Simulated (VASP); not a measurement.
HfO2 (fluorite): the PBEsol highest Γ mode (no LO-TO splitting) against the volume, with the cell scaled uniformly; PBEsol's own equilibrium is at 10.548 Å³/atom. VASP (PAW), 520 eV cut-off, 9×9×9 Γ-centred mesh, Gaussian smearing of 0.010 eV, potentials Hf_pv O.  Fit ln ω as a straight line in ln V.

```tsv
V (Å³/atom)	ln(ω/cm⁻¹)
9.282	6.5688
9.599	6.5209
9.915	6.4739
10.232	6.4264
10.548	6.3787
10.864	6.3331
```

### Question
Fit the rows as the text says and predict the value at 11.181.

### Answer
The slope is -1.50, a mode Grüneisen parameter of 1.50. The line misses the rows by up to 0.0021 and gives 6.2916 at 11.181. The run gave 6.2887, -0.0029 from the line.

Left out are failed runs and those whose mesh is unfit for this quantity.

The compound is HfO2 in the fluorite structure, the high-temperature cubic form, which is unstable at 0 K; the monoclinic form is the stable one.
